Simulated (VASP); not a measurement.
Method: PBE GGA, VASP's PBE PAW potentials (set 64) (plane waves; VASP 6.6.1).

VASP ran on this input.

INCAR:
```
SYSTEM = Ga in layer 4 of a Ge(100) film
PREC = Normal
ENCUT = 450
EDIFF = 1E-6
NELM = 100
ALGO = Normal
LREAL = Auto
LASPH = .TRUE.
ISMEAR = 0
SIGMA = 0.05
GGA = PE
LMAXMIX = 4
LWAVE = .FALSE.
LCHARG = .FALSE.
NELMIN = 4
LDIPOL = .TRUE.
IDIPOL = 3
DIPOL = 0.5 0.5 0.5
SYMPREC = 1E-4
ISPIN = 2
NUPDOWN = 1
MAGMOM = 60*0.0167
LORBIT = 11
LVHAR = .TRUE.
```

File POSCAR:
```
Ga in layer 4 of a Ge(100) film
62.6440
  0.1300343209   0.0000000000   0.0000000000
  0.0000000000   0.1300343209   0.0000000000
  0.0000000000   0.0000000000   0.5000000000
Ge Ga H
43 1 16
Cart
  0.0000009528   0.0000212273   0.1351805225
  0.0324866231   0.1300161356   0.1578003299
  0.0325169220   0.0325092165   0.1809935334
  0.1300341859   0.0325103127   0.2040252395
  0.1300308748   0.1299859447   0.2269699679
  0.0326984402   0.0002103310   0.2500132040
  0.0321474755   0.0325199433   0.2731791572
  0.0000141704   0.0002779786   0.3190020537
  0.0322932954   0.1298053758   0.3421537130
  0.0325163357   0.0325043388   0.3647351219
  0.0000009484   0.0649980358   0.1351809777
  0.0324873095   0.0650370130   0.1578016263
  0.0325551471   0.0975291472   0.1809784446
  0.0000004090   0.0975259639   0.2040093624
  0.1300309928   0.0650695948   0.2269723917
  0.0327112969   0.0648073305   0.2500035724
  0.0324409394   0.0975233218   0.2729729780
  0.1300285121   0.0975659570   0.2962739428
  0.0000121634   0.0648861071   0.3191035683
  0.0323155479   0.0652524023   0.3421747743
  0.0326615642   0.0975275555   0.3649264556
  0.0650160926   0.0000101038   0.1352075208
  0.0975444920   0.1300164902   0.1577992246
  0.0975164230   0.0325091785   0.1809960177
  0.0650147978   0.0325108929   0.2040309029
  0.0650208542   0.1299089344   0.2269156124
  0.0973364700   0.0002347159   0.2500302280
  0.0981420435   0.0325176979   0.2733659037
  0.0650727164   0.0325059603   0.2955818849
  0.0650112471   0.0000913481   0.3191362266
  0.0977423205   0.1298266333   0.3421400708
  0.0975197608   0.0325041889   0.3647374825
  0.0650160809   0.0650086601   0.1352073110
  0.0975438077   0.0650366602   0.1578005361
  0.0974851096   0.0975291884   0.1809834222
  0.0650071696   0.0975227771   0.2039063571
  0.0650208418   0.0651554561   0.2269083253
  0.0973240585   0.0647833498   0.2500206249
  0.0976053191   0.0975234655   0.2729620974
  0.0650138628   0.0975263104   0.2959488387
  0.0650111147   0.0649323335   0.3191271586
  0.0977193064   0.0652306300   0.3421612693
  0.0973818262   0.0975275742   0.3649119674
  0.0001497823   0.0325610076   0.2961365032
  0.1300327921   0.0194470906   0.1198129876
  0.1300337429   0.1106037692   0.1198364041
  0.0519247535   0.0325125309   0.3801865186
  0.0131195959   0.0325096243   0.3801492419
  0.1300337716   0.0844500327   0.1198363935
  0.1300327631   0.0455720439   0.1198136421
  0.0519684343   0.0975257653   0.3803190879
  0.0131354541   0.0975256010   0.3801257953
  0.0650167529   0.0194398130   0.1198262889
  0.0650171389   0.1106028102   0.1198364672
  0.1169159049   0.0325096587   0.3801493036
  0.0781099735   0.0325125921   0.3801852167
  0.0650171670   0.0844506022   0.1198365650
  0.0650167387   0.0455789736   0.1198263958
  0.1169009408   0.0975255713   0.3801251299
  0.0780673369   0.0975255925   0.3803066385
```

File KPOINTS:
```
Automatic
0
gamma
  3 3 1
0 0 0
```

POTCAR, in this order: Ge Ga H (PBE.64 set). Program: vasp_std. Read from the step before: WAVECAR.

The run wrote:

File OSZICAR:
```
       N       E                     dE             d eps       ncg     rms          rms(c)
DAV:   1    -0.244554939266E+03   -0.24455E+03   -0.13339E-02  4009   0.485E-01    0.939E-02
DAV:   2    -0.244557037397E+03   -0.20981E-02   -0.62179E-02  4344   0.104E+00    0.145E-01
DAV:   3    -0.244551452190E+03    0.55852E-02   -0.19486E-02  4352   0.585E-01    0.112E-02
DAV:   4    -0.244551473997E+03   -0.21807E-04   -0.28668E-04  3338   0.269E-02    0.712E-03
DAV:   5    -0.244551472551E+03    0.14459E-05   -0.17369E-05  3168   0.835E-03    0.476E-03
DAV:   6    -0.244551472029E+03    0.52247E-06   -0.12030E-06  2192   0.253E-03
   1 F= -.24455147E+03 E0= -.24454840E+03  d E =-.614829E-02  mag=     1.0000
```

File OUTCAR:
```
------------------------ aborting loop because EDIFF is reached ----------------------------------------
  FORCE on cell =-STRESS in cart. coord.  units (eV):
  Direction    XX          YY          ZZ          XY          YZ          ZX
  --------------------------------------------------------------------------------------
  Total        9.7441083      8.5180500     -0.6547649      0.0161423     -0.0289688      0.0718375
  in kB        7.5115273      6.5663848     -0.5047445      0.0124437     -0.0223314      0.0553780
  external PRESSURE =       4.5243892 kB  Pullay stress =       0.0000000 kB
  volume of cell :     2078.38
      direct lattice vectors                 reciprocal lattice vectors
     8.145870000  0.000000000  0.000000000     0.122761596  0.000000000  0.000000000
     0.000000000  8.145870000  0.000000000     0.000000000  0.122761596  0.000000000
     0.000000000  0.000000000 31.322000000     0.000000000  0.000000000  0.031926441
 POSITION                                       TOTAL-FORCE (eV/Angst)
 -----------------------------------------------------------------------------------
      0.00006      0.00133      8.46825        -0.001382      0.002579     -0.010833
      2.03509      8.14473      9.88524         0.007739      0.011931      0.019768
      2.03699      2.03651     11.33816        -0.005382      0.000580     -0.066191
      8.14586      2.03658     12.78096         0.001420      0.001413     -0.008715
      8.14565      8.14284     14.21831        -0.003233      0.048613      0.033747
      2.04836      0.01318     15.66183         0.003830     -0.006578     -0.006766
      2.01385      2.03718     17.11304         0.036282     -0.013109     -0.001436
      0.00089      0.01741     19.98356        -0.003210     -0.016722      0.014005
      2.02298      8.13153     21.43388        -0.002546      0.017689      0.008623
      2.03695      2.03620     22.84847         0.029257     -0.000432     -0.059423
      0.00006      4.07174      8.46828        -0.001387     -0.001031     -0.010321
      2.03514      4.07418      9.88533         0.007230     -0.009418      0.020020
      2.03938      6.10962     11.33721        -0.027774     -0.000344     -0.082356
      0.00003      6.10942     12.77996         0.003058      0.001099     -0.045544
      8.14566      4.07622     14.21846        -0.003201     -0.047809      0.034423
      2.04917      4.05979     15.66122        -0.005702      0.013939     -0.004799
      2.03223      6.10925     17.10012        -0.037651      0.000315     -0.012745
      8.14551      6.11192     18.55978         0.005542      0.003150      0.097398
      0.00076      4.06473     19.98992         0.000892     -0.060288     -0.052076
      2.02438      4.08767     21.43520         0.007056     -0.015273      0.017865
      2.04605      6.10952     22.86045         0.001501      0.003953      0.029864
      4.07287      0.00063      8.46994        -0.000432      0.000342     -0.003992
      6.11058      8.14475      9.88517        -0.003907      0.008131      0.024306
      6.10882      2.03650     11.33831         0.004595      0.000600     -0.066861
      4.07279      2.03661     12.78131        -0.000099      0.001468     -0.029742
      4.07317      8.13802     14.21490        -0.003065      0.025343     -0.045045
      6.09755      0.01470     15.66289         0.004950      0.020006      0.018819
      6.14801      2.03704     17.12473        -0.110059      0.001627     -0.067367
      4.07642      2.03630     18.51643         0.018619      0.001294      0.031348
      4.07256      0.00572     19.99197        -0.000718     -0.019690      0.035420
      6.12297      8.13286     21.43302         0.006072      0.018567      0.008239
      6.10903      2.03619     22.84861        -0.028736     -0.000596     -0.058229
      4.07287      4.07240      8.46993        -0.000418      0.001024     -0.003600
      6.11053      4.07416      9.88526        -0.004427     -0.008301      0.021334
      6.10686      6.10962     11.33753         0.019712     -0.000380     -0.081246
      4.07231      6.10922     12.77351         0.008635      0.006857     -0.067609
      4.07317      4.08160     14.21445        -0.004195     -0.029958     -0.051813
      6.09677      4.05829     15.66229         0.014525     -0.013872      0.021675
      6.11439      6.10926     17.09944         0.017906      0.003258     -0.009496
      4.07273      6.10944     18.53942         0.007544      0.004291      0.035839
      4.07256      4.06762     19.99140        -0.000855      0.019120      0.033350
      6.12153      4.08631     21.43435        -0.004046     -0.013838      0.014128
      6.10039      6.10952     22.85955         0.001278      0.003766      0.019841
      0.00938      2.03975     18.55118         0.035806      0.029005      0.112710
      8.14577      1.21824      7.50556         0.000763      0.026155      0.040125
      8.14583      6.92866      7.50703         0.000409     -0.022926      0.043298
      3.25277      2.03671     23.81640         0.008141     -0.000330     -0.060102
      0.82186      2.03653     23.81407        -0.033791      0.000493     -0.033975
      8.14584      5.29029      7.50703         0.000412      0.023133      0.043480
      8.14577      2.85482      7.50561         0.000751     -0.025536      0.039876
      3.25551      6.10940     23.82471         0.065771      0.002614      0.032544
      0.82286      6.10939     23.81260        -0.051859      0.000160     -0.017653
      4.07291      1.21779      7.50640         0.000269      0.020841      0.047333
      4.07293      6.92860      7.50704         0.000213     -0.018786      0.048262
      7.32408      2.03654     23.81407         0.035605      0.000510     -0.033571
      4.89312      2.03672     23.81632        -0.008413     -0.000335     -0.059671
      4.07294      5.29032      7.50704         0.000213      0.019273      0.048264
      4.07291      2.85525      7.50640         0.000262     -0.020391      0.047110
      7.32314      6.10939     23.81256         0.050640      0.000154     -0.019510
      4.89045      6.10939     23.82393        -0.060412      0.002650      0.027674
 -----------------------------------------------------------------------------------
    total drift:                               -0.015321     -0.017297     -0.272238
  FREE ENERGIE OF THE ION-ELECTRON SYSTEM (eV)
  ---------------------------------------------------
  free  energy   TOTEN  =      -244.5514720285 eV

  energy  without entropy=     -244.5453237419  energy(sigma->0) =     -244.54839789

 total charge

# of ion       s       p       d       tot
------------------------------------------
    1        1.102   1.363   0.081   2.546
    2        1.122   1.230   0.053   2.405
    3        1.129   1.208   0.054   2.391
    4        1.132   1.209   0.054   2.396
    5        1.134   1.203   0.054   2.391
    6        1.135   1.202   0.054   2.391
    7        1.141   1.216   0.050   2.407
    8        1.136   1.217   0.050   2.403
    9        1.123   1.228   0.053   2.403
   10        1.103   1.354   0.080   2.536
   11        1.102   1.363   0.081   2.546
   12        1.122   1.230   0.053   2.405
   13        1.129   1.210   0.054   2.393
   14        1.132   1.210   0.055   2.396
   15        1.134   1.203   0.054   2.391
   16        1.135   1.202   0.054   2.392
   17        1.135   1.200   0.053   2.387
   18        1.135   1.197   0.054   2.386
   19        1.136   1.217   0.050   2.402
   20        1.123   1.228   0.053   2.404
   21        1.103   1.367   0.082   2.552
   22        1.102   1.362   0.080   2.545
   23        1.122   1.230   0.053   2.405
   24        1.129   1.208   0.054   2.391
...
```
(Selected blocks of OUTCAR.)

This is a single-point run: its SCF cycle converged, but the atoms were held fixed and aren't fully relaxed (largest force 0.13 eV/Å).

The cell is a thin slab with vacuum, built from Ge (diamond).
